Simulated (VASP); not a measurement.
Calculation: PBEsol GGA, VASP's PBE PAW potentials (set 64) (plane waves; VASP).

A VASP calculation is set up with these files.

File POSCAR:
```
MoS2
12.96420
  0.1228112803   0.0709051079   0.5000000000
 -0.1228112803   0.0709051079   0.5000000000
  0.0000000000  -0.1418102158   0.5000000000
Mo S
1 2
Cart
 -0.0076900739  -0.0009153140   1.4903415000
  0.0000865820   0.0078207625   0.6263315000
  0.0076037376  -0.0069054485   0.3823570000
```

**KPOINTS**
```
K-points
0
gamma
  7 7 7
0 0 0
```

### INCAR
```
ALGO = Normal
EDIFF = 1E-6
ENCUT = 300
GGA = PS
ISIF = 2
ISMEAR = -1
LASPH = .True.
LCHARG = .False.
LMAXMIX = 4
LREAL = .False.
LWAVE = .False.
NELM = 100
PREC = Accurate
SIGMA = 0.05
SYSTEM = MoS2
```

POTCAR, in this order: Mo_sv S (PBE.64 set). Program: vasp_std.

What VASP printed:

File OSZICAR:
```
       N       E                     dE             d eps       ncg     rms          rms(c)
DAV:   1     0.999311917697E+02    0.99931E+02   -0.10657E+04  7048   0.944E+02
DAV:   2    -0.206337786013E+02   -0.12056E+03   -0.11883E+03  7964   0.258E+02
DAV:   3    -0.240912209770E+02   -0.34574E+01   -0.33949E+01  7087   0.408E+01
DAV:   4    -0.241307251622E+02   -0.39504E-01   -0.39468E-01  7571   0.438E+00
DAV:   5    -0.241312246710E+02   -0.49951E-03   -0.49947E-03  7145   0.451E-01    0.251E+01
DAV:   6    -0.231191394526E+02    0.10121E+01   -0.14270E+01  6386   0.232E+01    0.933E+00
DAV:   7    -0.228141387925E+02    0.30500E+00   -0.75733E+00  6287   0.147E+01    0.629E+00
DAV:   8    -0.226284260556E+02    0.18571E+00   -0.11299E+00  6290   0.621E+00    0.211E+00
DAV:   9    -0.226298128985E+02   -0.13868E-02   -0.52011E-02  7443   0.140E+00    0.690E-01
DAV:  10    -0.226274191586E+02    0.23937E-02   -0.18703E-02  6185   0.851E-01    0.273E-01
DAV:  11    -0.226274771487E+02   -0.57990E-04   -0.89414E-04  6241   0.192E-01    0.770E-02
DAV:  12    -0.226274741090E+02    0.30397E-05   -0.94358E-05  6237   0.624E-02    0.322E-02
DAV:  13    -0.226274865550E+02   -0.12446E-04   -0.34278E-05  5983   0.361E-02    0.162E-02
DAV:  14    -0.226274865232E+02    0.31818E-07   -0.57777E-06  4824   0.145E-02
   1 F= -.22627487E+02 E0= -.22627437E+02  d E =-.983678E-04
```

**OUTCAR**
```
------------------------ aborting loop because EDIFF is reached ----------------------------------------
  FORCE on cell =-STRESS in cart. coord.  units (eV):
  Direction    XX          YY          ZZ          XY          YZ          ZX
  --------------------------------------------------------------------------------------
  Total       -1.1498754      0.1606760     -0.5271445      1.4347355     -1.7883406      1.8443722
  in kB      -32.3658609      4.5225932    -14.8376812     40.3838977    -50.3369165     51.9140547
  external PRESSURE =     -14.2269830 kB  Pullay stress =       0.0000000 kB
  volume of cell :       56.92
      direct lattice vectors                 reciprocal lattice vectors
     1.592150000  0.919228000  6.482100000     0.314040762  0.181311564  0.051423664
    -1.592150000  0.919228000  6.482100000    -0.314040762  0.181311564  0.051423664
     0.000000000 -1.838456000  6.482100000     0.000000000 -0.362623129  0.051423664
 POSITION                                       TOTAL-FORCE (eV/Angst)
 -----------------------------------------------------------------------------------
      1.49245     -0.93109     12.83899         2.877378     -0.189529      5.205182
      0.00112      0.10139      8.11989        -0.679973     -0.494083     -2.346741
      0.09858     -0.08952      4.95695        -2.197405      0.683612     -2.858441
 -----------------------------------------------------------------------------------
    total drift:                                0.000093      0.000037      0.000194
  FREE ENERGIE OF THE ION-ELECTRON SYSTEM (eV)
  ---------------------------------------------------
  free  energy   TOTEN  =       -22.6274865232 eV

  energy  without entropy=      -22.6273881554  energy(sigma->0) =      -22.62743734
```
(Selected blocks of OUTCAR.)

At this cut-off the stress carries a Pulay error, which pulls relaxed volumes low.

The cell comes from a computed database's rhombohedral MoS2 entry (space group 160), but the atoms were displaced from their sites, which breaks all symmetry and causes the large forces. How the phase stands against others isn't given here. The cell was not relaxed at this level. The run is one of a series of settings (GGA = PS against the base run), some of them coarse on purpose.
